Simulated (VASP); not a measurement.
Method: PBE GGA, VASP's PBE PAW potentials (set 64) (plane waves; VASP).

A VASP calculation is set up with these files.

### POSCAR
```
TiO2
1
    4.5179630000     0.0000000000     0.0000000000
    0.0000000000     4.5179630000     0.0000000000
    0.0000000000     0.0000000000     2.9065360000
Ti O
2 4
Direct
  0.5000000000   0.5000000000   0.0000000000
  0.0000000000   0.0000000000   0.5000000000
  0.6956800000   0.6956800000   0.5000000000
  0.3043200000   0.3043200000   0.5000000000
  0.8043200000   0.1956800000   0.0000000000
  0.1956800000   0.8043200000   0.0000000000
```

**INCAR**
```
# general
SYSTEM   =  TiO2
PREC     =  Accurate
ENCUT    =  400   # plane-wave cut-off (eV)
LREAL    =  .FALSE.
LASPH    =  .TRUE.   # aspherical one-centre terms

# electronic loop
EDIFF    =  1E-6   # SCF stop (eV)
NELM     =  100   # most electronic steps
ALGO     =  Normal
LMAXMIX  =  4   # l cut-off of mixed one-centre charges

# smearing
ISMEAR   =  -1   # Fermi-Dirac
SIGMA    =  0.02

# functional
GGA      =  PE   # PBE

# ions
ISIF     =  2   # forces and stress, cell fixed

# output
LWAVE    =  .FALSE.
LCHARG   =  .FALSE.
```

### KPOINTS
```
Automatic mesh
0
Gamma
4 4 6
0 0 0
```

POTCAR, in this order: Ti_sv O (PBE.64 set). Program: vasp_std.

Output of the run:

**OSZICAR**
```
       N       E                     dE             d eps       ncg     rms          rms(c)
DAV:   1     0.625334536678E+03    0.62533E+03   -0.21953E+04  1344   0.174E+03
DAV:   2     0.228398199260E+02   -0.60249E+03   -0.58290E+03  1564   0.543E+02
DAV:   3    -0.650904401315E+02   -0.87930E+02   -0.86463E+02  2044   0.197E+02
DAV:   4    -0.700995184779E+02   -0.50091E+01   -0.50054E+01  1800   0.454E+01
DAV:   5    -0.703150247788E+02   -0.21551E+00   -0.21548E+00  1836   0.788E+00    0.345E+01
DAV:   6    -0.536810063473E+02    0.16634E+02   -0.10971E+02  1644   0.105E+02    0.119E+01
DAV:   7    -0.535269588348E+02    0.15405E+00   -0.13597E+01  1720   0.299E+01    0.851E+00
DAV:   8    -0.536320846485E+02   -0.10513E+00   -0.35945E+00  1660   0.181E+01    0.401E+00
DAV:   9    -0.534595873309E+02    0.17250E+00   -0.17045E+00  1660   0.120E+01    0.118E+00
DAV:  10    -0.534624059945E+02   -0.28187E-02   -0.11126E-01  1700   0.266E+00    0.261E-01
DAV:  11    -0.534619780236E+02    0.42797E-03   -0.85432E-03  1776   0.748E-01    0.733E-02
DAV:  12    -0.534619779429E+02    0.80720E-07   -0.51541E-04  1692   0.173E-01    0.525E-02
DAV:  13    -0.534619613263E+02    0.16617E-04   -0.36675E-05  1636   0.459E-02    0.134E-02
DAV:  14    -0.534619612087E+02    0.11763E-06   -0.63083E-06  1480   0.243E-02
   1 F= -.53461961E+02 E0= -.53461961E+02  d E =-.538969E-12
```

### OUTCAR
```
------------------------ aborting loop because EDIFF is reached ----------------------------------------
  FORCE on cell =-STRESS in cart. coord.  units (eV):
  Direction    XX          YY          ZZ          XY          YZ          ZX
  --------------------------------------------------------------------------------------
  Total        4.4052642      4.4052642      5.6187628     -0.0000000      0.0000000      0.0000000
  in kB      118.9656267    118.9656267    151.7365614     -0.0000000      0.0000000      0.0000000
  external PRESSURE =     129.8892716 kB  Pullay stress =       0.0000000 kB
  volume of cell :       59.33
      direct lattice vectors                 reciprocal lattice vectors
     4.517963000  0.000000000  0.000000000     0.221338687  0.000000000  0.000000000
     0.000000000  4.517963000  0.000000000     0.000000000  0.221338687  0.000000000
     0.000000000  0.000000000  2.906536000     0.000000000  0.000000000  0.344052164
 POSITION                                       TOTAL-FORCE (eV/Angst)
 -----------------------------------------------------------------------------------
      2.25898      2.25898      0.00000         0.000000      0.000000      0.000000
      0.00000      0.00000      1.45327         0.000000      0.000000      0.000000
      3.14306      3.14306      1.45327         0.204912      0.204912      0.000000
      1.37491      1.37491      1.45327        -0.204912     -0.204912     -0.000000
      3.63389      0.88407      0.00000        -0.204912      0.204912      0.000000
      0.88407      3.63389      0.00000         0.204912     -0.204912     -0.000000
 -----------------------------------------------------------------------------------
    total drift:                               -0.000000      0.000000     -0.000000
  FREE ENERGIE OF THE ION-ELECTRON SYSTEM (eV)
  ---------------------------------------------------
  free  energy   TOTEN  =       -53.4619612087 eV

  energy  without entropy=      -53.4619612087  energy(sigma->0) =      -53.46196121
```
(Selected blocks of OUTCAR.)

At this cut-off the stress carries a Pulay error, which pulls relaxed volumes low.

The structure is rutile TiO2 from a computed database, with the cell scaled down from its equilibrium size, so the large positive pressure is mostly that of the compression. The cell was not relaxed at this level. The run is one of a series of settings (KPOINTS 4×4×6 Γ-centred mesh against the base run), some of them coarse on purpose.
